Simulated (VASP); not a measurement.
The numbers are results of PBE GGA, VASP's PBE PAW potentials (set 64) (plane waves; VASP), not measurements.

VASP input:

File KPOINTS:
```
Automatic
0
gamma
 7 7 1
```

**POSCAR**
```
W(111) slab
1
    4.5073534944     0.0000000000     0.0000000000
   -2.2536762429     3.9034827133     0.0000000000
    0.0000000000     0.0000000000    29.8499741477
W
16
Direct
  0.0000000000   0.0000000000   0.2784667697
  0.6666670000   0.3333330000   0.3021580782
  0.3333330000   0.6666670000   0.3254196023
  0.0000000000   0.0000000000   0.3621310007
  0.6666670000   0.3333330000   0.3912333242
  0.3333330000   0.6666670000   0.4230289284
  0.0000000000   0.0000000000   0.4540755231
  0.6666670000   0.3333330000   0.4852103205
  0.3333330000   0.6666670000   0.5147896795
  0.0000000000   1.0000000000   0.5459244769
  0.6666670000   0.3333330000   0.5769710716
  0.3333330000   0.6666670000   0.6087666758
  0.0000000000   1.0000000000   0.6378689993
  0.6666670000   0.3333330000   0.6745803977
  0.3333330000   0.6666670000   0.6978419218
  0.0000000000   0.0000000000   0.7215332303
```

INCAR:
```
SYSTEM = W(111) slab
PREC = Normal; ENCUT = 400; LREAL = F
LASPH = T
EDIFF = 1E-6; NELM = 100; NELMIN = 4
ALGO = Normal; LMAXMIX = 6
ISMEAR = 1; SIGMA = 0.1
GGA = PE
LWAVE = F; LCHARG = F; LORBIT = 11
LVHAR = T
DIPOL = 0.5 0.5 0.5
LDIPOL = T; IDIPOL = 3
```

POTCAR, in this order: W_sv (PBE.64 set). Program: vasp_std. Read from the step before: WAVECAR.

The run wrote:

**OSZICAR**
```
       N       E                     dE             d eps       ncg     rms          rms(c)
DAV:   1    -0.199535773455E+03   -0.19954E+03   -0.65454E-04  2712   0.147E-01    0.543E-02
DAV:   2    -0.199536019962E+03   -0.24651E-03   -0.31032E-03  2800   0.332E-01    0.102E-01
DAV:   3    -0.199535655004E+03    0.36496E-03   -0.12686E-03  2864   0.227E-01    0.298E-02
DAV:   4    -0.199535596845E+03    0.58160E-04   -0.15911E-04  2734   0.951E-02    0.103E-02
DAV:   5    -0.199535597524E+03   -0.67987E-06   -0.21591E-05  2288   0.160E-02    0.395E-03
DAV:   6    -0.199535597331E+03    0.19298E-06   -0.11426E-06  1580   0.628E-03
   1 F= -.19953560E+03 E0= -.19953826E+03  d E =0.799309E-02
```

**OUTCAR**
```
------------------------ aborting loop because EDIFF is reached ----------------------------------------
  FORCE on cell =-STRESS in cart. coord.  units (eV):
  Direction    XX          YY          ZZ          XY          YZ          ZX
  --------------------------------------------------------------------------------------
  Total       -4.7188079     -4.7188081     -0.2675831     -0.0000006      0.0000000     -0.0000000
  in kB      -14.3954432    -14.3954438     -0.8163032     -0.0000019      0.0000000     -0.0000000
  external PRESSURE =      -9.8690634 kB  Pullay stress =       0.0000000 kB
  volume of cell :      525.19
      direct lattice vectors                 reciprocal lattice vectors
     4.507353494  0.000000000  0.000000000     0.221859679  0.128090714  0.000000000
    -2.253676243  3.903482713  0.000000000     0.000000000  0.256181485  0.000000000
     0.000000000  0.000000000 29.849974148     0.000000000  0.000000000  0.033500867
 POSITION                                       TOTAL-FORCE (eV/Angst)
 -----------------------------------------------------------------------------------
      0.00000      0.00000      8.31223        -0.000000     -0.000000     -0.025224
      2.25368      1.30116      9.01941        -0.000000      0.000000      0.013501
     -0.00000      2.60232      9.71377        -0.000000      0.000000      0.001276
      0.00000      0.00000     10.80960        -0.000000     -0.000000      0.017219
      2.25368      1.30116     11.67830         0.000000     -0.000000     -0.002861
     -0.00000      2.60232     12.62740        -0.000000     -0.000000      0.010657
      0.00000      0.00000     13.55414        -0.000000      0.000000     -0.002418
      2.25368      1.30116     14.48352         0.000000     -0.000000      0.008364
     -0.00000      2.60232     15.36646         0.000000      0.000000     -0.008364
      0.00000      0.00000     16.29583        -0.000000     -0.000000      0.002418
      2.25368      1.30116     17.22257        -0.000000      0.000000     -0.010657
     -0.00000      2.60232     18.17167        -0.000000      0.000000      0.002861
      0.00000      0.00000     19.04037        -0.000000      0.000000     -0.017219
      2.25368      1.30116     20.13621         0.000000     -0.000000     -0.001276
     -0.00000      2.60232     20.83056         0.000000     -0.000000     -0.013501
      0.00000      0.00000     21.53775        -0.000000      0.000000      0.025224
 -----------------------------------------------------------------------------------
    total drift:                                0.000000      0.000000      0.000000
  FREE ENERGIE OF THE ION-ELECTRON SYSTEM (eV)
  ---------------------------------------------------
  free  energy   TOTEN  =      -199.5355973314 eV

  energy  without entropy=     -199.5435904176  energy(sigma->0) =     -199.53826169

 total charge

# of ion       s       p       d       tot
------------------------------------------
    1        2.444   6.165   3.432  12.041
    2        2.444   6.272   3.429  12.145
    3        2.393   6.295   3.289  11.977
    4        2.407   6.333   3.392  12.132
    5        2.406   6.325   3.334  12.065
    6        2.390   6.321   3.312  12.024
    7        2.396   6.329   3.324  12.049
    8        2.397   6.331   3.318  12.045
    9        2.397   6.331   3.318  12.045
   10        2.396   6.329   3.324  12.049
   11        2.390   6.321   3.312  12.024
   12        2.406   6.325   3.334  12.065
   13        2.407   6.333   3.392  12.132
   14        2.393   6.295   3.289  11.977
   15        2.444   6.272   3.429  12.145
   16        2.444   6.165   3.432  12.041
--------------------------------------------------
tot         38.555 100.742  53.661 192.958
```
(Selected blocks of OUTCAR.)

**OUTCAR**
```
 val. band max:        3.2272609664   @ k =   0.1429   0.1429   0.0000

 cond. band min:       3.3306214596   @ k =   0.4286   0.0000   0.0000


 Fermi energy:         3.2760892880

 k-point     1 :       0.0000    0.0000    0.0000
  band No.  band energies     occupation
      1     -70.7996      2.00000
      2     -70.7768      2.00000
      3     -70.7696      2.00000
      4     -70.7425      2.00000
      5     -70.7174      2.00000
      6     -70.6937      2.00000
      7     -70.6830      2.00000
      8     -70.6661      2.00000
      9     -70.6348      2.00000
     10     -70.6134      2.00000
     11     -70.5742      2.00000
     12     -70.5727      2.00000
     13     -70.4874      2.00000
     14     -70.4874      2.00000
     15     -70.2552      2.00000
     16     -70.2552      2.00000
     17     -35.4448      2.00000
     18     -35.4011      2.00000
     19     -35.2701      2.00000
     20     -35.2701      2.00000
     21     -35.2655      2.00000
     22     -35.2570      2.00000
     23     -35.2570      2.00000
     24     -35.2342      2.00000
     25     -35.2342      2.00000
     26     -35.2199      2.00000
     27     -35.2196      2.00000
     28     -35.2196      2.00000
     29     -35.1958      2.00000
     30     -35.1958      2.00000
     31     -35.1450      2.00000
     32     -35.1449      2.00000
     33     -35.1025      2.00000
     34     -35.0521      2.00000
     35     -35.0427      2.00000
     36     -35.0427      2.00000
     37     -35.0369      2.00000
     38     -34.9200      2.00000
     39     -34.9200      2.00000
     40     -34.9181      2.00000
     41     -34.8590      2.00000
     42     -34.8590      2.00000
     43     -34.8470      2.00000
     44     -34.7755      2.00000
     45     -34.7755      2.00000
     46     -34.7425      2.00000
     47     -34.6797      2.00000
     48     -34.6452      2.00000
     49     -34.6452      2.00000
     50     -34.5941      2.00000
     51     -34.5223      2.00000
...
```

Unless said otherwise, spin-orbit coupling is left out, though it shifts the bands of the heavy elements here.

The cell is a thin slab with vacuum, built from W (bcc): (111) face.
